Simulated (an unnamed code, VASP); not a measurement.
# TcS2: VASP beside the unnamed code

The input INCAR:

```
SYSTEM = TcS2
PREC = Accurate ; ENCUT = 600
EDIFF = 1E-6 ; ISMEAR = -1
SIGMA = 0.05 ; LREAL = .False.
LASPH = .True. ; NELM = 100
ALGO = Normal ; ISIF = 3
LWAVE = .False. ; LCHARG = .False.
GGA = CA ; IBRION = 2
NSW = 40 ; EDIFFG = -0.02
```

File KPOINTS:

```
Automatic mesh
0
Gamma
  9 9 9
  0 0 0
```

File POSCAR:

```
TcS2
1.0
    1.8329162900      1.0582347200      5.5415962700
   -1.8329162900      1.0582347200      5.5415962700
    0.0000000000     -2.1164694300      5.5415962700
Tc S
1 2
Direct
    0.0000000000      0.0000000000      0.0000000000
    0.2520000000      0.2520000000      0.2520000000
    0.7480000000      0.7480000000      0.7480000000
```

Contents of input.yaml:

```yaml
crystal:
  lattice:
    - [1.83291629, 1.05823472, 5.54159627]
    - [-1.83291629, 1.05823472, 5.54159627]
    - [0.0, -2.11646943, 5.54159627]
  atoms:
    - { symbol: Tc, position: [0.0, 0.0, 0.0] }
    - { symbol: S, position: [0.252, 0.252, 0.252] }
    - { symbol: S, position: [0.748, 0.748, 0.748] }
hamiltonian:
  xc: lda
  pseudopotentials: { kind: paw }
kpoints:
  mp_grid: { grid: [9, 9, 9] }
scf:
  occupations: { method: fermi_dirac, width: 0.05 }
output:
  forces: true
  stress: true
  eigenvalues: true
relax:
  f_tol: 0.01
  max_steps: 40
  cell: { stress_tol: 0.05 }
```

The cell was built by a generator and needn't be a form met in nature.

Alike in both runs: task relaxation of cell and atoms; functional LDA; k mesh 9 × 9 × 9; occupations fermi-dirac, width 0.05 eV; no spin polarisation.

|  | VASP | unnamed code |
| --- | --- | --- |
| version | VASP 6.6.1 | unnamed code |
| potentials or method | VASP PAW LDA potentials, release 64 (Tc_pv, S) | unnamed-code PAW earlier set |
| plane-wave cutoff (eV) | 600 | 500 |
| valence electrons in the cell | 25 | 27 |

The unnamed code gave:

- gap on the k mesh at the Fermi level, each at its own relaxed structure (eV): none
- relaxed volume (Å³/atom): 15.60
- relaxed cell length with the largest relative difference (Å): 6.184
- energy change over the relaxation (meV/atom): -450

Problem. Which values does VASP return?

Solution. gap on the k mesh at the Fermi level, each at its own relaxed structure (eV): none; relaxed volume (Å³/atom): 15.62; relaxed cell length with the largest relative difference (Å): 6.188; energy change over the relaxation (meV/atom): -454.

A gap of «none» marks a metal or a gap that the smearing closes. The two sets of potentials don't hold the same shells in valence.

Caveats: the volume moved by over 15 %; the plane-wave basis is chosen anew once the cell has moved, so the energies of steps on either side of that aren't comparable (unnamed code); the PAW data sets come from PBE, with cores solved anew for the run's functional, which leaves a small shift of forces and pressure (unnamed code).

Time and hardware:

|  | VASP | unnamed code |
| --- | --- | --- |
| wall time | not given | 39 s |
| run on | 1 core | 2 threads |
| processor | Intel Xeon Platinum 8488C (Sapphire Rapids) | Arm Neoverse V1 |
| launch command | `mpirun -np 1 vasp_std > vasp.out` | `dft run input.yaml --threads 2 --pin off --max-ram 5632MiB --backend cpu --events-out ev --progress --plain --runs-dir out` |

Each run was timed once on a shared host, so it is rough. The unnamed code's time covers its whole relaxation, of 11 steps. The unnamed code was a development build.
